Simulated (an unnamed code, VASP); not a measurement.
# H21C13 (amorphous cis-polybutadiene at 500 K): VASP beside the unnamed code, part 2 of 2

Aim: how closely do two programs agree when they are given the same cell, functional and k mesh? The cell is taken from a series of runs on this material, whose earlier steps may have relaxed, scaled, displaced or heated it; both programs get it as it stands.

VASP 6.6.1 and the unnamed code.

So far. Step 2 (VASP: single point, PBE with D3(BJ), pair 1): The run ends at a pressure of 3.40 GPa, with forces up to 4.4 eV/Å.

### 5. VASP: single point, PBE with D3(BJ), pair 2

Level of this step: PBE with D3(BJ); plane waves and PAW (C, H) (VASP).

A single point takes one fixed geometry, so differences don't come from the geometry; what else differs is listed under the comparison.

File INCAR:

```
SYSTEM = H21C13
PREC = Accurate
ENCUT = 600
EDIFF = 1E-06
NELM = 120
ISMEAR = 0
SIGMA = 0.01
LREAL = Auto
ALGO = Normal
GGA = PE
IVDW = 12
NBANDS = 368
LORBIT = 11
LWAVE = .FALSE.
LCHARG = .FALSE.
ISIF = 2
LASPH = .TRUE.
GGA_COMPAT = .FALSE.
EFERMI = MIDGAP
NCORE = 4
```

File POSCAR:

```
H21C13
1.0
   12.9683200000      0.0000000000      0.0000000000
    0.0000000000     12.9683200000      0.0000000000
    0.0000000000      0.0000000000     12.9683200000
C H
78 126
Direct
    0.8956700000      0.4282700000      0.9780000000
    0.9940500000      0.3781100000      0.0323300000
    0.9711500000      0.3004900000      0.1205400000
    0.9546700000      0.3332200000      0.2153100000
    0.9761700000      0.4358300000      0.2583500000
    0.8830100000      0.4953800000      0.3052000000
    0.8063900000      0.5317600000      0.2312900000
    0.7099400000      0.5067000000      0.2169600000
    0.6418000000      0.4201700000      0.2508700000
    0.5374400000      0.4467200000      0.2949600000
    0.4494500000      0.3606700000      0.2930000000
    0.3463700000      0.3601500000      0.2698400000
    0.2912800000      0.4406600000      0.2002500000
    0.2722100000      0.3828900000      0.0911200000
    0.3554500000      0.4105300000      0.0115600000
    0.3896400000      0.3537000000      0.9325600000
    0.3836800000      0.2400600000      0.9065800000
    0.4675800000      0.1825400000      0.9647300000
    0.5764100000      0.2253800000      0.9596300000
    0.6618400000      0.1929800000      0.0107600000
    0.6552200000      0.1124700000      0.0936600000
    0.7597800000      0.1154100000      0.1497000000
    0.7473300000      0.1364800000      0.2595300000
    0.8001700000      0.0959700000      0.3332800000
    0.8916600000      0.0207100000      0.3119400000
    0.8629600000      0.9111400000      0.3210900000
    0.4041700000      0.9257100000      0.7739900000
    0.5263700000      0.9496800000      0.7863500000
    0.5603600000      0.9754400000      0.6792700000
    0.5948000000      0.0662500000      0.6364100000
[... 168 atom lines left out ...]
    0.8033000000      0.8681700000      0.8429800000
    0.9454600000      0.8669800000      0.0241100000
    0.8168300000      0.8444200000      0.0329400000
    0.9358900000      0.6706500000      0.0239300000
    0.8389600000      0.6675500000      0.9317300000
    0.9654000000      0.7113800000      0.9004900000
```

File KPOINTS:

```
Automatic mesh
0
Gamma
1 1 1
0 0 0
```

Potentials, in the order of the species: C and H (PBE family, release 64).

Launch:

```
> mpirun -np 16 vasp_gam
```

Numbers of over 12 decimals in the logs are rounded to 6 here.

What it wrote:

```text
[... set-up lines as in an earlier step ...]
 entering main loop
       N       E                     dE             d eps       ncg     rms          rms(c)
DAV:   1     0.293574076156E+04    0.29357E+04   -0.22658E+05   744   0.119E+03
DAV:   2    -0.851787941645E+03   -0.37875E+04   -0.35532E+04   936   0.259E+02
DAV:   3    -0.125643689315E+04   -0.40465E+03   -0.40060E+03   944   0.836E+01
DAV:   4    -0.126818358035E+04   -0.11747E+02   -0.11709E+02   952   0.163E+01
[...]
DAV:  17    -0.114918382556E+04    0.61065E-05   -0.21241E-05   912   0.926E-03    0.463E-03
DAV:  18    -0.114918382386E+04    0.16988E-05   -0.43505E-06   840   0.437E-03    0.255E-03
DAV:  19    -0.114918382333E+04    0.52721E-06   -0.85066E-07   632   0.234E-03
   1 F= -.11592175E+04 E0= -.11592175E+04  d E =0.000000E+00
```

From OUTCAR (step 5):

```text
  FREE ENERGIE OF THE ION-ELECTRON SYSTEM (eV)
  ---------------------------------------------------
  free  energy   TOTEN  =     -1159.2175467841 eV

  energy  without entropy=    -1159.2175467841  energy(sigma->0) =    -1159.21754678
```

The run ends at a pressure of 0.53 GPa, with forces up to 5.0 eV/Å.

### 6. The unnamed code: single point, PBE with D3(BJ), pair 2

The same cell, functional and mesh now go to the unnamed code, which takes its cutoff from its data sets.

The cell is taken from a series of runs on this material, whose earlier steps may have relaxed, scaled, displaced or heated it; both programs get it as it stands.

File input.yaml:

```yaml
crystal:
  lattice:
    - [12.96832, 0.0, 0.0]
    - [0.0, 12.96832, 0.0]
    - [0.0, 0.0, 12.96832]
  atoms:
    - { symbol: C, position: [0.89567, 0.42827, 0.978] }
    - { symbol: C, position: [0.99405, 0.37811, 0.03233] }
    - { symbol: C, position: [0.97115, 0.30049, 0.12054] }
    - { symbol: C, position: [0.95467, 0.33322, 0.21531] }
    - { symbol: C, position: [0.97617, 0.43583, 0.25835] }
    - { symbol: C, position: [0.88301, 0.49538, 0.3052] }
    - { symbol: C, position: [0.80639, 0.53176, 0.23129] }
    - { symbol: C, position: [0.70994, 0.5067, 0.21696] }
    - { symbol: C, position: [0.6418, 0.42017, 0.25087] }
    - { symbol: C, position: [0.53744, 0.44672, 0.29496] }
    - { symbol: C, position: [0.44945, 0.36067, 0.293] }
    - { symbol: C, position: [0.34637, 0.36015, 0.26984] }
    - { symbol: C, position: [0.29128, 0.44066, 0.20025] }
    - { symbol: C, position: [0.27221, 0.38289, 0.09112] }
    - { symbol: C, position: [0.35545, 0.41053, 0.01156] }
    - { symbol: C, position: [0.38964, 0.3537, 0.93256] }
    - { symbol: C, position: [0.38368, 0.24006, 0.90658] }
    - { symbol: C, position: [0.46758, 0.18254, 0.96473] }
    - { symbol: C, position: [0.57641, 0.22538, 0.95963] }
    - { symbol: C, position: [0.66184, 0.19298, 0.01076] }
    - { symbol: C, position: [0.65522, 0.11247, 0.09366] }
    - { symbol: C, position: [0.75978, 0.11541, 0.1497] }
    - { symbol: C, position: [0.74733, 0.13648, 0.25953] }
    - { symbol: C, position: [0.80017, 0.09597, 0.33328] }
    - { symbol: C, position: [0.89166, 0.02071, 0.31194] }
    - { symbol: C, position: [0.86296, 0.91114, 0.32109] }
    - { symbol: H, position: [0.8642, 0.37453, 0.92252] }
    - { symbol: H, position: [0.83929, 0.44634, 0.03338] }
    - { symbol: H, position: [0.91251, 0.49432, 0.92806] }
    - { symbol: H, position: [0.03741, 0.44512, 0.06249] }
[... 168 atom lines left out ...]
    - { symbol: H, position: [0.8033, 0.86817, 0.84298] }
    - { symbol: H, position: [0.94546, 0.86698, 0.02411] }
    - { symbol: H, position: [0.81683, 0.84442, 0.03294] }
    - { symbol: H, position: [0.93589, 0.67065, 0.02393] }
    - { symbol: H, position: [0.83896, 0.66755, 0.93173] }
    - { symbol: H, position: [0.9654, 0.71138, 0.90049] }
kpoints:
  mp_grid: { grid: [1, 1, 1] }
hamiltonian:
  xc: pbe
  dispersion: d3bj
scf:
  occupations: { method: fixed }
output:
  forces: true
  stress: true
  populations: true
  dos:
    method: { smearing: { sigma: 0.08 } }
    de: 0.1
    projected: { site_lists: { C: [C], H: [H] } }
  eigenvalues: true
  write_density: true
  write_potential: true
  volumetric_format: npy
```

Launch:

```
> dft run input.yaml --threads 4 --pin off --max-ram 8192MiB --backend cpu --events-out ev --progress --plain --runs-dir out
```

What it wrote:

```text
[...]
Crystal: 204 atoms, lattice volume = 2180.977 Å³
Basis set: ecut = 420 eV, 42691 PW (Γ), exchange–correlation on 180×180×180 points (8 copies of the dense FFT grid, shifted against one another)
Bands: 423, of which v1, the nominal top of the filled ones, is band 219 counted from 1 (218 counted from 0)
Symmetry: 1 space group operations
[...]
k-points: 1
[...]
SCF 1 converged in 10 iterations: F = -21586.177508 eV  dr2 = 3.88e-8
[...]
k-point 0: bands = [... 215 lower, -1.3156, -1.2449, -1.2168, -1.2077, 2.9159, 3.0307, 3.1051, 3.1183, ... 200 higher]
--- Löwdin populations: 204 sites ---
  site symbol       q [e]
     0      C      4.4736
     1      C      4.2803
     2      C      4.1480
     3      C      4.1313
     4      C      4.2792
     5      C      4.2837
     6      C      4.1223
     7      C      4.1426
[...]
200      H      0.7902
   201      H      0.8138
   202      H      0.8258
   203      H      0.8072
  spilling = 0.012355 (of n_electrons = 438.000000)
```

The job ended after 42 s (4 threads of Arm Neoverse V2, shared host; peak memory 2.7 GiB).

### 7. Comparison

What differs besides the data sets and the points named for the pairs above, as far as they apply: the cutoff is 420 eV in the unnamed code and 600 eV in VASP (PREC = Accurate, projectors in real space). Total energies have different zeros and are not compared.

Both answers:

```
              quantity  unnamed  VASP  difference
        pressure (GPa)    0.58   0.53       +0.05
gap on the k mesh (eV)   4.124  4.123      +0.001
```

Forces on 10 of the 204 atoms, those with the largest forces and the largest differences (eV/Å; atoms numbered as in POSCAR):

```
atom         unnamed x, y, z            VASP x, y, z
 C12    2.917, 3.897, -1.370    2.884, 3.889, -1.374
 C13   2.819, -1.816, -1.334   2.811, -1.815, -1.332
 C14    0.413, 4.437, -0.653    0.414, 4.429, -0.646
 C20   -3.568, -0.652, 0.923   -3.536, -0.645, 0.924
 C24    2.166, -1.969, 1.859    2.182, -1.981, 1.892
 C28   -3.280, 0.161, -2.362   -3.281, 0.159, -2.351
 C35  -0.638, -2.230, -3.264  -0.647, -2.215, -3.256
 C63  -0.905, -0.901, -1.611  -0.939, -0.910, -1.594
 C64    -0.215, 0.920, 1.536    -0.180, 0.927, 1.518
 H98    -3.398, 0.623, 1.462    -3.405, 0.625, 1.465
```

The forces differ by 11 meV/Å r.m.s., which is 1.1 % of the r.m.s. force of 1.045 eV/Å (both taken over all components). A gap on the mesh is an upper bound, since the band edges may lie between its points.

### 8. Summary of results

| Item | Value |
| --- | --- |
| r.m.s. force difference (single point, PBE with D3(BJ), pair 1) | 1.2 % of the r.m.s. force |
| r.m.s. force difference (single point, PBE with D3(BJ), pair 2) | 1.1 % of the r.m.s. force |

**Reading.** The r.m.s. force difference is 1.2 % of the r.m.s. force (single point, PBE with D3(BJ), pair 1), within the 3 % picked in this series as the mark of a large difference. How closely two codes agree says nothing of how well the functional describes the real material.

[Lines on the potential files, build, host, timing and source positions are cut from VASP's logs without a mark.]

[Logs are printed without paths, hosts, clocks, repeated set-up lines and the standing remarks that a program may print on its own settings, such as how far it seeks lower states.]

[Hosts, paths, dates, database ids (printed as entryN), source tags and the programs' standing remarks are cut or masked in the printed files.]

[VASP runs that did not converge can be left out without a line of their own.]
